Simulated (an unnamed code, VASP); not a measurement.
# Cross-check of CdPbO2 between VASP and the unnamed code, part 2 of 2

One calculation is typed for both programs; each brings its own data sets and cutoff. How far apart do they land? The cell is invented: As first built, before any earlier steps moved the atoms (in the runner's words): it takes the EuO structure with some of its atoms replaced by other elements, volume scaled by an estimate. It may not be a known or stable phase. The cell is taken from a series of VASP runs on this material, whose earlier steps may have relaxed, scaled or displaced it; both programs get it as it stands.

VASP 6.6.1 and the unnamed code.

So far: Set-up; VASP: relaxation of cell and atoms, revPBE.

## 3. The unnamed code: relaxation of cell and atoms, revPBE

Level of this step: the unnamed code beside VASP: Kohn-Sham DFT, plane waves, revPBE (unnamed code).

The unnamed code runs on its default PAW (the set named soft_2) files.

The same cell, functional, mesh and smearing now go to the unnamed code, which takes its cutoff from its data sets.

File input.yaml:

```yaml
crystal:
  lattice:
    - [1.8028732746, 1.0399087881, 5.8548408103]
    - [-1.7796633387, 1.0331908436, 5.848900072]
    - [0.0057871063, -2.0613728058, 5.8497912698]
  atoms:
    - { symbol: Pb, position: [0.5005874725, 0.5028723775, 0.4982743363] }
    - { symbol: Cd, position: [0.0041547155, 0.9984925429, 0.9990135346] }
    - { symbol: O, position: [0.7431749302, 0.7418020698, 0.7417481565] }
    - { symbol: O, position: [0.2540388818, 0.2626000098, 0.2610619726] }
hamiltonian:
  xc: revpbe
  pseudopotentials: { kind: paw }
kpoints:
  mp_grid: { grid: [7, 7, 7] }
scf:
  occupations: { method: fermi_dirac, width: 0.05 }
relax:
  f_tol: 0.01
  max_steps: 60
  cell: { stress_tol: 0.05 }
output:
  forces: true
  stress: true
```

Started as:

```
$ dft run input.yaml --threads 4 --pin off --max-ram 9216MiB --backend cpu --events-out ev --progress --plain --runs-dir out
```

Numbers of over 12 decimals in the logs are rounded to 6 here.

What it wrote:

```text
basis.fft_grid_basis auto: the FFT boxes are laid along the combinations [[1, -1, 0], [0, 1, -1], [0, 1, 0]] of the cell's own vectors, 3.583, 3.573 and 6.200 Å long. The dense box has 24×24×45 points. Along the cell's own vectors, as sized, it would have 45×45×45, 3.52 times as many. basis.fft_grid_basis: typed keeps the cell's own vectors: state it where this run's energies or levels are differenced outside the engine with another run's, or held beside a run that keeps those vectors.
Engine: dft, aarch64-unknown-linux-gnu
Pseudopotentials: kind: paw
Pseudopotential: Pb, paw, valence charge 14, recommended cutoff 420 eV (normal), Pb.paw
Pseudopotential: Cd, paw, valence charge 20, recommended cutoff 420 eV (normal), Cd.paw
Pseudopotential: O, paw, valence charge 6, recommended cutoff 420 eV (normal), O.paw
Functional definition: revPBE
  parameter kappa = 1.245
  parameter beta = 0.066725
  exchange = pbe_x(kappa = kappa, mu = beta*pi^2/3)
  correlation = pbe_c(beta = beta)
Crystal: 4 atoms, lattice volume = 64.938 Å³
Basis set: ecut = 420 eV, 1237 PW (Γ), FFT grids on a1−a2, a2−a3, a2, exchange–correlation on 48×48×90 points (8 copies of the dense FFT grid, shifted against one another)
Bands: 28, of which v1, the nominal top of the filled ones, is band 23 counted from 1 (22 counted from 0)
Symmetry: 1 space group operations
Space group: P1 (ITA 1), of the structure as read, at distance tolerance 4.0e-5 Å
k-points: 172 of 343 (time reversal used)
Non-local potential: Pb, projectors of the file, l = 0: 2, l = 1: 2, l = 2: 2, l = 3: 2
Non-local potential: Cd, projectors of the file, l = 0: 3, l = 1: 2, l = 2: 2, l = 3: 1
Non-local potential: O, projectors of the file, l = 0: 2, l = 1: 2, l = 2: 1
PAW form: soft (Blöchl's): semilocal exchange-correlation on the pseudo side does not see the compensation charge
PAW frozen core: Pb, regenerated for the run's functional, and the local potential with it (the file was generated under x = pbe(κ = 0.804, μ = 0.219515), c = pbe(β = 0.066725))
PAW frozen core: Cd, regenerated for the run's functional, and the local potential with it (the file was generated under x = pbe(κ = 0.804, μ = 0.219515), c = pbe(β = 0.066725))
PAW frozen core: O, regenerated for the run's functional, and the local potential with it (the file was generated under x = pbe(κ = 0.804, μ = 0.219515), c = pbe(β = 0.066725))
PAW one-centre angular grid: Pb, 590 points (default); XC on 64 Gauss nodes
PAW one-centre angular grid: Cd, 590 points (default); XC on 64 Gauss nodes
PAW one-centre angular grid: O, 110 points (default); XC on 64 Gauss nodes
Initial density: superposition of atomic densities (neutral atoms: chi_scale 0, normalization atom), corrected by the library's trained network
Initial wavefunctions: pseudopotential atomic-orbital guess
Functional: x = revpbe(κ = 1.245, μ = 0.219515), c = pbe(β = 0.066725)
SCF iter   1: F=—  HF=-21313.747537 eV  |F-HF|=—  |Δ(HF+E_count)|=         —  Δρ=4.87e-3  dr2=1.52e-2  ethr=1.77e-3  ⟨swp⟩=6.0  Hψ=19248  notcnv=0
preconditioner: auto → Resta (q_TF=auto, 2.576 Å⁻¹)  ε∞=5.0  [insulator: Δε(μ)=0.561 eV  Ē_g=14.143 eV  σ=0.050 eV  W_gap=0.99  n_scr=22 (ndim 8)  ℏωp=28.4 eV  f_vac=0.001  D(μ)=0.01/eV (n_scr^D=0)  ε∞_Penn≈5.0]
SCF iter   2: F=—  HF=-21313.745982 eV  |F-HF|=—  |Δ(HF+E_count)|=   1.55e-3  Δρ=2.19e-3  dr2=3.42e-3  ethr=3.30e-5  ⟨swp⟩=3.0  Hψ=9345  notcnv=0  defer=46
SCF iter   3: F=—  HF=-21313.745547 eV  |F-HF|=—  |Δ(HF+E_count)|=   4.35e-4  Δρ=5.80e-4  dr2=2.65e-4  ethr=7.44e-6  ⟨swp⟩=2.3  Hψ=7931  notcnv=0  defer=46
SCF iter   4: F=—  HF=-21313.745573 eV  |F-HF|=—  |Δ(HF+E_count)|=   2.60e-5  Δρ=1.30e-4  dr2=9.49e-6  ethr=5.76e-7  ⟨swp⟩=2.0  Hψ=6461  notcnv=0  defer=46
SCF iter   5: F=—  HF=-21313.745587 eV  |F-HF|=—  |Δ(HF+E_count)|=   1.36e-5  Δρ=4.19e-5  dr2=8.03e-7  ethr=2.06e-8  ⟨swp⟩=2.0  Hψ=6739  notcnv=0  defer=46
SCF iter   6: F=-21313.745589 eV  HF=-21313.745589 eV  |F-HF|=5.38e-8  |Δ(HF+E_count)|=   2.00e-6  Δρ=7.24e-6  dr2=2.49e-8  ethr=2.17e-10  ⟨swp⟩=5.0  Hψ=18492  notcnv=0
SCF 1 converged in 6 iterations: F = -21313.745589 eV  dr2 = 2.49e-8
  greatest PAW one-centre occupation: 1.000 electrons in one spin orbital (limit 2), on the Cd atom at site 1 (counted from 0), in its partial waves of l = 1
relax step   1: F+E_penalty+E_count = -21313.74558880 eV  Δ(F+E_penalty+E_count) = +0.000e0 eV  max|allowed force component| = 4.597e-2 eV/Å  Δτ_max = 0.0000 Å  P = -0.270 GPa  Ω = 64.938 Å³  (6 SCF iters, dr2 threshold 1.00e-7 eV, accepted)
[...]
relax step   2: F+E_penalty+E_count = -21313.74673892 eV  Δ(F+E_penalty+E_count) = -1.150e-3 eV  max|allowed force component| = 2.267e-2 eV/Å  Δτ_max = 0.0084 Å  P = +0.050 GPa  Ω = 64.696 Å³  energy of the carried Pulay correction = +5.595e-4 eV  (6 SCF iters, dr2 threshold 3.25e-7 eV, accepted)
[...]
relax step   3: F+E_penalty+E_count = -21313.74688278 eV  Δ(F+E_penalty+E_count) = -1.439e-4 eV  max|allowed force component| = 1.516e-2 eV/Å  Δτ_max = 0.0026 Å  P = +0.076 GPa  Ω = 64.686 Å³  energy of the carried Pulay correction = +5.829e-4 eV  (6 SCF iters, dr2 threshold 3.51e-8 eV, accepted)
[...]
relax step   4: F+E_penalty+E_count = -21313.74688039 eV  Δ(F+E_penalty+E_count) = +2.390e-6 eV  max|allowed force component| = 6.971e-3 eV/Å  Δτ_max = 0.0034 Å  P = +0.017 GPa  Ω = 64.726 Å³  energy of the carried Pulay correction = +4.912e-4 eV  (6 SCF iters, dr2 threshold 3.61e-8 eV, accepted)
[...]
relax step   5: F+E_penalty+E_count = -21313.74694643 eV  Δ(F+E_penalty+E_count) = -6.604e-5 eV  max|allowed force component| = 6.731e-4 eV/Å  Δτ_max = 0.0084 Å  P = -0.001 GPa  Ω = 64.732 Å³  energy of the carried Pulay correction = +4.776e-4 eV  (6 SCF iters, dr2 threshold 6.72e-9 eV, accepted)
[...]
relax step   6: F+E_penalty+E_count = -21313.74655557 eV  Δ(F+E_penalty+E_count) = +3.909e-4 eV  max|allowed force component| = 6.800e-4 eV/Å  Δτ_max = 0.0000 Å  P = -0.013 GPa  Ω = 64.732 Å³  stress off target by 3.00e-2 GPa  SCF on the basis re-selected at this cell (its energy is not comparable with the rows above)  (8 SCF iters)
basis re-selected at this cell: Δ(F+E_penalty+E_count) = +3.909e-4 eV, ΔP = -0.012 GPa vs the last step (what re-selecting the basis moved, of the pressure what is left beyond the Pulay correction that the steps carried, after the strain that the cell walked since its last selection, with what the two solves' SCF thresholds leave and, on support functions, any second-order correction that the steps lacked; it is no m [...]
SCF converged after 8 iterations
Free energy (F): -21313.746556 eV
Harris-Foulkes:  -21313.746556 eV  (|F-HF|=0.00e0)
Internal energy: -21313.746434 eV  (E = F + TS)
E sigma→0 (E₀):  -21313.746495 eV
Entropy (-TS):   -0.000122 eV (-0.030 meV/atom)
Fermi energy:    10.930074 eV
--- Per-component energies (eV) ---
  E_band       = -425.448910
  E_kinetic    = 1137.703105
  E_local      = -4815.884077  (includes V_loc(G=0)·N_el)
  E_nonlocal   = 479.559499
  E_hartree    = 2128.230715
  E_xc         = -545.829277
  E_vxc        = -541.644504  (∫ρ·V_xc dr)
  E_paw        = -14821.301977  (= ΣΔE_a)
  E_vpaw       = -941.649083  (= ΣTr[D̂ρ^β])
  E_aug_tail   = 0.004721  (compensation charges beyond the density's cutoff)
  E_ewald      = -4876.173052
  E_core_change = -0.056090  (= ΣΔE_core)
  E_smearing   = -0.000122  (= −TS)
  E_closure    = -0.000000  (closes the sum)
  Σ components = -21313.746556   (vs F -21313.746556, Δ=0.00e0)
--- Forces (eV/Å), atoms counted from 1 ---
  atom   1  Pb    -0.00040277    -0.00044096     0.00006306
  atom   2  Cd    -0.00014422    -0.00012919     0.00003229
  atom   3  O     -0.00013297     0.00010226    -0.00000542
  atom   4  O      0.00067995     0.00046789    -0.00008992
  max |Σ_I F_I| component: 1.68e-8 eV/Å
--- Stress (GPa, compression-positive) ---
       -0.017388      -0.009788      -0.009982
       -0.009788      -0.009809      -0.003921
       -0.009982      -0.003921      -0.011134
  P = ⅓ Tr σ = -0.0128 GPa (-0.128 kbar)
--- Relaxed structure (5 steps of the walk, 5 accepted, 1 SCFs on fresh bases) ---
  F+E_penalty+E_count = -21313.74655557 eV   max|allowed force component| = 6.800e-4 eV/Å   (the final SCF, on the basis selected at the relaxed cell)
  cell:  # Å, volume = 64.7315 Å³
    - [1.789188, 1.032831, 5.850791]
    - [-1.785647, 1.031801, 5.849855]
    - [0.000877835, -2.062879, 5.850003]
  atoms:
    - { symbol: Pb, position: [0.501291, 0.501242, 0.499410] }
    - { symbol: Cd, position: [0.000484125, 1.001435, 1.000024] }
    - { symbol: O, position: [0.741602, 0.742508, 0.741378] }
    - { symbol: O, position: [0.258578, 0.260581, 0.259286] }
```

It took 37 s on 4 threads of Arm Neoverse V1, shared host; peak memory 0.55 GiB.

## 4. Side by side

Known differences besides the potentials themselves: both relaxations stop at a tolerance, which leaves soft axes loose, and VASP keeps its plane-wave basis; the data sets hold 46 valence electrons in the unnamed code (default PAW (the set named soft_2) files) and 38 in VASP; the cutoff is 420 eV in the unnamed code and 520 eV in VASP; the unnamed code makes its cores anew for this functional, VASP keeps those of its PBE data sets; VASP leaves aspherical gradient terms in its spheres out (LASPH is not set), the unnamed code keeps them; the unnamed code adds a Pulay correction to the stress that steers its cell, VASP none. Total energies have different zeros and are not compared.

Compared:

| quantity | unnamed code | VASP | difference |
| --- | --- | --- | --- |
| volume (Å³) | 64.73 | 64.95 | -0.33 % |
| edge a after relaxation, in the typed setting (Å) | 6.205 | 6.210 | -0.09 % |
| edge b after relaxation, in the typed setting (Å) | 6.203 | 6.207 | -0.07 % |

The walks stopped with -0.01 GPa left in the unnamed code and 0.01 GPa in VASP; each walk ends within a tolerance, so the volume difference is uncertain by about these residues over the bulk modulus, most in soft cells. Found at a tolerance of 0.01 Å, the end structures differ in symmetry: R-3m in the unnamed code, C2 in VASP; the atoms lie within 0.05 Å of each other, which can come from where the walks stopped or from unlike electronic states.

## 5. VASP: elastic constants, revPBE

Elastic constants are differences of stresses under small strains, so they test the stress and the mesh.

File INCAR:

```
SYSTEM = CdPbO2
PREC = Accurate
ENCUT = 560
EDIFF = 1E-07
NELM = 100
ISMEAR = -1
SIGMA = 0.05
LREAL = .FALSE.
ALGO = Normal
GGA = RE
NBANDS = 25
LORBIT = 11
LWAVE = .FALSE.
LCHARG = .FALSE.
KPAR = 2
IBRION = 6
NFREE = 2
POTIM = 0.015
ISIF = 3
NSW = 1
```

File POSCAR:

```
CdPbO2
1.0
    3.0985697600     -1.7901685800      0.0000000000
    3.0985697600      1.7901685800      0.0000000000
   -2.0630447900      0.0000000000      5.8541862400
Pb Cd O
1 1 2
Direct
    0.4981870620      0.5018129380      0.5000000000
    0.0000853920      0.9999146080      0.0000000000
    0.7416981740      0.7427466730      0.2244488730
    0.2572533270      0.2583018260      0.7755511270
```

File KPOINTS:

```
Automatic mesh
0
Gamma
7 7 4
0 0 0
```

Potentials, in the order of the species: Pb_d, Cd and O (PBE family, release 64).

The cell reached was symmetrised within 0.01 Å before this step, which raises the operations from 1 to 2, which the run then keeps.

Started as:

```
$ mpirun -np 2 vasp_std
```

What it wrote:

```text
[banner, memory and clock lines left out]
running    2 mpi-ranks, on    1 nodes
[...]
[... a notice as in an earlier step ...]

 LDA part: xc-table for (Slater+PW92), standard interpolation
 POSCAR, INCAR and KPOINTS ok, starting setup
[...]
entering main loop
       N       E                     dE             d eps       ncg     rms          rms(c)
DAV:   1     0.412029610344E+03    0.41203E+03   -0.21151E+04  3016   0.186E+03
DAV:   2     0.175376498587E+02   -0.39449E+03   -0.37938E+03  3281   0.470E+02
DAV:   3    -0.196929522762E+02   -0.37231E+02   -0.36315E+02  3573   0.149E+02
DAV:   4    -0.208085500682E+02   -0.11156E+01   -0.11116E+01  3391   0.276E+01
[...]
DAV:  15    -0.166662553138E+02    0.20381E-06   -0.41432E-07  3528   0.574E-03    0.156E-03
DAV:  16    -0.166662551448E+02    0.16902E-06   -0.10096E-07  2153   0.260E-03    0.386E-04
DAV:  17    -0.166662551511E+02   -0.63224E-08   -0.21952E-08  1592   0.123E-03
   1 F= -.16666255E+02 E0= -.16666048E+02  d E =-.414303E-03
[... from here on, the cycles between the ionic steps are left out ...]
   2 F= -.16659506E+02 E0= -.16659286E+02  d E =-.439905E-03
  21 F= -.16665981E+02 E0= -.16665774E+02  d E =-.414253E-03
  22 F= -.16666118E+02 E0= -.16665911E+02  d E =-.414339E-03
  23 F= -.16665873E+02 E0= -.16665666E+02  d E =-.414234E-03
  24 F= -.16665538E+02 E0= -.16665331E+02  d E =-.414925E-03
  25 F= -.16665538E+02 E0= -.16665331E+02  d E =-.414927E-03
  26 F= -.16665922E+02 E0= -.16665715E+02  d E =-.414963E-03
  27 F= -.16666217E+02 E0= -.16666010E+02  d E =-.413834E-03
  28 F= -.16666036E+02 E0= -.16665829E+02  d E =-.414422E-03
  29 F= -.16666108E+02 E0= -.16665901E+02  d E =-.414139E-03
  30 F= -.16665753E+02 E0= -.16665531E+02  d E =-.443791E-03
  31 F= -.16665770E+02 E0= -.16665577E+02  d E =-.387545E-03
 Finite differences progress:
  Degree of freedom:  15/ 15
  Displacement:        2/  2
  Total:              30/ 30
```

OUTCAR, selected parts (step 5):

```text
  Total       -0.0257787     -0.0135900     -0.0388437     -0.0000755      0.0001411      0.0037859
  in kB       -0.6359465     -0.3352580     -0.9582508     -0.0018625      0.0034817      0.0933950
  external PRESSURE =      -0.6431518 kB  Pullay stress =       0.0000000 kB

 POSITION                                       TOTAL-FORCE (eV/Angst)
 -----------------------------------------------------------------------------------
      2.06705      0.00649      2.92709        -0.000122     -0.003283     -0.003685
      3.09857      1.78986      0.00000         0.000513      0.008395     -0.001407
      4.13661      0.00188      1.29897        -0.010098     -0.002737      0.064976
     -0.00251      0.00188      4.54022         0.009706     -0.002375     -0.059884
 -----------------------------------------------------------------------------------
    total drift:                               -0.000106     -0.000024      0.000480

  FREE ENERGIE OF THE ION-ELECTRON SYSTEM (eV)
  ---------------------------------------------------
  free  energy   TOTEN  =       -16.6657703919 eV

  energy  without entropy=      -16.6653828469  energy(sigma->0) =      -16.66557662

[... 3 further parts left out ...]
[key lines of the parts left out:]
E-fermi :   4.4424
```

The last energy, forces, stress and levels in OUTCAR belong to the last displaced cell, not to the cell of POSCAR.

## 6. The unnamed code: elastic constants, revPBE

The same cell, functional, mesh and smearing now go to the unnamed code, which takes its cutoff from its data sets.

The cell is taken from a series of VASP runs on this material, whose earlier steps may have relaxed, scaled or displaced it; both programs get it as it stands.

input.yaml, the sections that differ from step 3:

```yaml
crystal:
  lattice:
    - [3.09856976, -1.79016858, 0.0]
    - [3.09856976, 1.79016858, 0.0]
    - [-2.06304479, 0.0, 5.85418624]
  atoms:
    - { symbol: Pb, position: [0.498187062, 0.501812938, 0.5] }
    - { symbol: Cd, position: [8.5392e-05, 0.999914608, 0.0] }
    - { symbol: O, position: [0.741698174, 0.742746673, 0.224448873] }
    - { symbol: O, position: [0.257253327, 0.258301826, 0.775551127] }
kpoints:
  mp_grid: { grid: [7, 7, 4] }
elastic:
  mode: relaxed_ion
  stencil: two_point
# hamiltonian, scf, output: as in step 3
# relax: removed
```

Started as:

```
$ dft run input.yaml --threads 4 --pin off --max-ram 9216MiB --backend cpu --events-out ev --progress --plain --runs-dir out
```

What it wrote:

```text
[...]
Crystal: 4 atoms, lattice volume = 64.946 Å³
Basis set: ecut = 420 eV, 1237 PW (Γ), exchange–correlation on 48×48×90 points (8 copies of the dense FFT grid, shifted against one another)
Bands: 28, of which v1, the nominal top of the filled ones, is band 23 counted from 1 (22 counted from 0)
Symmetry: 2 space group operations
[...]
k-points: 60 of 196 (time reversal used)
[...]
2.000e-3       0.0771      -21313.7457785      13   34772   1288   relax 5 steps, max|allowed force component| 1.64e-6 eV/Å
[...]
δ    σ_12 (GPa)             F (eV)   n_scf  n_hpsi   n_pw
    -2.000e-3      -0.0560      -21313.7457861      13   57438   1288   relax 6 steps, max|allowed force component| 2.87e-6 eV/Å
     2.000e-3       0.0560      -21313.7457861      13   57394   1288   relax 5 steps, max|allowed force component| 8.05e-6 eV/Å
[key lines of the parts left out:]
SCF converged after 14 iterations
Free energy (F): -21313.745810 eV
Fermi energy:    10.798727 eV
P = ⅓ Tr σ = -0.3252 GPa (-3.252 kbar)
```

Wall time 4 min (4 threads); peak memory 0.49 GiB; 15 min of CPU time.

## 7. Differences

What differs besides the data sets and the points named for the pairs above, as far as they apply: the cutoff is 420 eV in the unnamed code and 560 eV in VASP. Total energies have different zeros and are not compared.

Both answers:

| quantity | unnamed code | VASP | difference |
| --- | --- | --- | --- |
| C11 (GPa) | 135.0 | 138.2 | -2.33 % |
| C22 (GPa) | 134.1 | 137.4 | -2.36 % |
| C33 (GPa) | 149.1 | 149.3 | -0.14 % |
| C12 (GPa) | 78.5 | 77.9 | +0.86 % |
| C13 (GPa) | 67.0 | 68.2 | -1.76 % |
| C23 (GPa) | 66.7 | 68.1 | -2.01 % |
| C44 (GPa) | 31.8 | 33.5 | -5.22 % |
| C55 (GPa) | 31.8 | 33.4 | -4.97 % |
| C66 (GPa) | 28.0 | 29.7 | -5.79 % |

## 8. Outcome

| Item | Value |
| --- | --- |
| difference in volume (relaxation of cell and atoms, revPBE) | -0.33 % |
| difference in C66 (elastic constants, revPBE) | -5.8 % |

The difference in C66 is -5.8 % (elastic constants, revPBE), beyond the 5 % picked in this series as the mark of a large difference. How closely two codes agree says nothing of how well the functional describes the real material.

[Lines on the potential files, build, host, timing and source positions are cut from VASP's logs without a mark.]

[Logs are printed without paths, hosts, clocks, repeated set-up lines and the standing remarks that a program may print on its own settings, such as how far it seeks lower states.]

[Hosts, paths, dates, database ids (printed as entryN), source tags and the programs' standing remarks are cut or masked in the printed files.]
